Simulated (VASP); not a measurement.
# GeCH₃F: harmonic vibrations of a molecule

GeCH₃F, molecule in box, 6 atoms in the cell. PBE, harmonic vibrations; PAW potentials C, Ge_d, F, H (PBE set).

## Input

INCAR.step1:
```
SYSTEM = GeH3CF
PREC     = Accurate       ! precision mode
ENCUT    = 400            ! plane-wave cutoff, eV
EDIFF    = 1E-8           ! SCF threshold, eV
ISMEAR   = 0              ! smearing method
SIGMA    = 0.01           ! smearing width, eV
ISYM     = 0            
LREAL    = .FALSE.        ! projectors in reciprocal space
LASPH    = .TRUE.         ! aspherical terms in the spheres
NELM     = 100            ! most SCF steps
ALGO     = Normal         ! electronic algorithm
LWAVE    = .FALSE.        ! write WAVECAR
LCHARG   = .FALSE.        ! write CHGCAR
IBRION   = 2              ! ionic algorithm
NSW      = 150            ! ionic steps
ISIF     = 2              ! what is computed and relaxed
EDIFFG   = -0.005         ! ionic threshold
POTIM    = 0.5            ! step
```

INCAR.step2, as INCAR.step1 but for:
```
- IBRION = 2
- NSW = 150
- ISIF = 2
- EDIFFG = -0.005
- POTIM = 0.5
+ IBRION = 5
+ NFREE = 2
+ POTIM = 0.015
+ NSW = 1
```

KPOINTS:
```
k-points
0
Gamma
  1 1 1
```

POSCAR.step1:
```
GeH3CF
1.0
   12.0000000000      0.0000000000      0.0000000000
    0.0000000000     13.0000000000      0.0000000000
    0.0000000000      0.0000000000     11.0000000000
C Ge F H
1 1 1 3
Direct
    0.4674625000      0.5518384600      0.5098090900
    0.6057958300      0.4980461500      0.5848454500
    0.5632375000      0.3680153800      0.5816090900
    0.4686791700      0.6352153800      0.4981272700
    0.3963708300      0.5303076900      0.5668272700
    0.4553958300      0.5148615400      0.4213363600
```

Commands (each step's output is kept before the next begins):
```
cat potpaw_PBE.64/C/POTCAR potpaw_PBE.64/Ge_d/POTCAR potpaw_PBE.64/F/POTCAR potpaw_PBE.64/H/POTCAR > POTCAR
cp INCAR.step1 INCAR
cp POSCAR.step1 POSCAR
mpirun -np 4 vasp_gam > vasp.out
cp CONTCAR POSCAR
cp INCAR.step2 INCAR
mpirun -np 4 vasp_gam > vasp.out
```

## Result

- Vibrations (cm⁻¹; a negative value is imaginary): 3064, 3036, 2956, 1384, 1380, 1166, 697, 595, 531, 521, 215, 47
- Zero-point energy (eV): 0.967
- Translations and rotations, which should read zero (cm⁻¹): -19, -10, -2, 3, 16, 19
- Vibrational entropy at 298 K (meV/K): 0.390
- Displaced cells: 36
- Ionic steps, all stages: 61
- Electronic steps, all stages: 1013

VASP 6.6.1 took 2147 s on 4 cores (Intel Xeon Platinum 8488C (Sapphire Rapids)), a shared host.
